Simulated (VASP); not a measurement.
```
FePt
1.0
    2.72000     0.00000     0.00000
    0.00000     2.72000     0.00000
    0.00000     0.00000     3.71000
Fe Pt
1 1
Cartesian
  0.00000   0.00000   0.00000
  1.36000   1.36000   1.85500
```
Starting moments (μB, in the order of the record's atoms Fe Pt): 3.0 0.0.

The base run (VASP): PBE GGA, plane waves, VASP's PBE PAW potentials (set 64). Numerical set-up: 400 eV cut-off, 12×12×9 Γ-centred mesh, first-order Methfessel-Paxton smearing of 0.10 eV, potentials Fe Pt.

One setting is varied; ΔE counts from the base run. The base run took about 80 core-seconds. The timings are rough (shared machines, no repeats); factors under 2 mean little.

Pressures at a finite cut-off, here 400 eV, hold a Pulay part, which wasn't tested here.

| setting | cost over the base run | electronic steps | bands | ΔE (meV/atom) | pressure (GPa) |
|---|---|---|---|---|---|
| ISPIN = 1, the spin start removed | ___ | 13 | 13 | 362.1 | ___ |
| MAGMOM = 0 0 | within a factor of 2 | 13 | 13 | 362.1 | -12.78 |
| NUPDOWN = 3 | within a factor of 2 | 14 | 15 | 13.4 | 1.81 |
| base run | reference | 15 | 15 | 0.0 | 4.04 |
| MAGMOM = 5.0 0.0 | within a factor of 2 | 15 | 16 | 0.0 | 4.03 |
| NUPDOWN = 1 | within a factor of 2 | 15 | 15 | 315.8 | -10.20 |
| NUPDOWN = 0 | within a factor of 2 | 16 | 15 | 362.1 | -12.80 |
| NUPDOWN = 2 | within a factor of 2 | 16 | 15 | 176.1 | -4.69 |
| MAGMOM = 0.6 0.0 | within a factor of 2 | 24 | 13 | 362.1 | -12.79 |

Question: Complete the blanks.

Answer: 
- ISPIN = 1, the spin start removed, cost over the base run: about 1/3
- ISPIN = 1, the spin start removed, pressure (GPa): -12.76

Left out are runs that failed, have no time on record or changed the cell.

The compound is FePt in the L1_0 structure. The cell was not relaxed at this level.
